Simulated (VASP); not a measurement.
Here is the system:

```xyz
5
Lattice="2.2091 1.2754 10.7524 -2.2091 1.2754 10.7524 0.0000 -2.5508 10.7524" Properties=species:S:1:pos:R:3 pbc="T T T"
Bi    -0.0281    -0.0066    19.4270
Bi     0.0209     0.0242    12.8270
Te     0.0144     0.0099    25.2952
Te    -0.0005    -0.0227     6.9831
Te    -0.0068    -0.0048    -0.0176
```

Calculation: PBE GGA, VASP's PBE PAW potentials (set 64) (plane waves; VASP). Run with 300 eV cut-off, 3×3×3 Γ-centred mesh, Fermi-Dirac smearing of 0.010 eV, potentials Bi_d Te.

### Question
Estimate the energy per atom (σ→0), largest force.

### Answer

```
Quantity                        Value
---------------------  --------------
energy per atom (σ→0)  -3.673 eV/atom
largest force              0.189 eV/Å
```

Only differences to runs with the same potentials and settings are physical.

The structure comes from a computed database's Bi2Te3 entry; how it stands against other phases isn't given here. The cell was not relaxed at this level, atoms are displaced from their ideal sites. The k-mesh is coarse (spacing up to 0.55 per Å, 2π included), so the numbers may not be converged in it.
